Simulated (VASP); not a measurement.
# Te₂, zero-field splitting by spin-spin coupling: which settings are enough?

Te₂, molecule in box, 2 atoms in the cell. PBE, spin-spin zero-field splitting; PAW potentials Te (PBE set). VASP 6.6.1.

Wanted: D within 1 %.

Spin moment (muB): 2.

The series start from PRECFOCK: Accurate; Cutoff (eV): 430; Vacuum (Å): 8. Each series keeps the choices made before it, and each single choice may use up half of a tolerance. Times cover all steps of a run.

## PRECFOCK

| PRECFOCK | D (MHz) | Time (s) |
|---|---|---|
| Accurate | 3855 | 25 |
| Normal | 3855 | 23 |
| Fast | 3816 | 19 |

Chosen: Accurate; no other choice that stays within half of the tolerance saves 30 % of the time.

## Cutoff (eV)

| Cutoff (eV) | D (MHz) | Time (s) |
|---|---|---|
| 300 | 3856 | 12 |
| 360 | 3855 | 18 |
| 430 | 3855 | 25 |
| 520 | 3854 | 26 |
| 700 (reference) | 3855 | 38 |

Chosen: 300, the loosest value from which every tighter one stays within half of the tolerance.

## Vacuum (Å)

| Vacuum (Å) | D (MHz) | Time (s) |
|---|---|---|
| 6 | 4138 | 7.5 |
| 8 | 3856 | 12 |
| 10 | 3785 | 29 |
| 12 | 3758 | 52 |
| 15 (reference) | 3740 | 115 |

Chosen: 12.

## All choices together

| Input | D (MHz) |
|---|---|
| default cutoff and precision without LASPH, at the starting vacuum (naive) | 3860 |
| chosen settings | 3758 |
| reference settings throughout | 3739 |

The tolerance is met.

## The input

INCAR.step1:
```
PREC = Accurate
ENCUT = 300
EDIFF = 1E-6
NELM = 200
ALGO = Normal
ISMEAR = 0
SIGMA = 0.01
LREAL = F
LASPH = T
LMAXMIX = 4
LORBIT = 11
LWAVE = T
LCHARG = F
GGA = PE
ISYM = 0
ISPIN = 2
NUPDOWN = 2
MAGMOM = 1 1
NBANDS = 12
IBRION = 2
NSW = 40
EDIFFG = -0.01
```

INCAR.step2:
```
PREC = Accurate
ENCUT = 300
EDIFF = 1E-7
NELM = 200
ALGO = Normal
ISMEAR = 0
SIGMA = 0.01
LREAL = F
LASPH = T
LMAXMIX = 4
LORBIT = 11
LWAVE = F
LCHARG = F
GGA = PE
ISYM = 3
ISPIN = 2
NUPDOWN = 2
MAGMOM = 1 1
NBANDS = 12
LDMATRIX = T
ISTART = 1
PRECFOCK = Accurate
```

KPOINTS:
```
k-points
0
Gamma
  1 1 1
```

POSCAR.step1:
```
Te
1.0
   12.0000000000      0.0000000000      0.0000000000
    0.0000000000     12.3000000000      0.0000000000
    0.0000000000      0.0000000000     15.1800000000
Te
2
Direct
    0.5000000000      0.5000000000      0.4150197600
    0.5000000000      0.5000000000      0.5849802400
```

Commands (each step's output is kept before the next begins):
```
cat potpaw_PBE.64/Te/POTCAR > POTCAR
cp INCAR.step1 INCAR
cp POSCAR.step1 POSCAR
mpirun -np 4 vasp_std > vasp.out
cp CONTCAR POSCAR
cp INCAR.step2 INCAR
mpirun -np 4 vasp_std > vasp.out
```

Limits: The spin-orbit part of D isn't included, and with heavy atoms it is far larger than this; images across the vacuum add a share that falls as the box grows.

The chosen input took VASP 6.6.1 52 s on 4 cores (Intel Xeon 6975P-C (Granite Rapids)), a shared host.
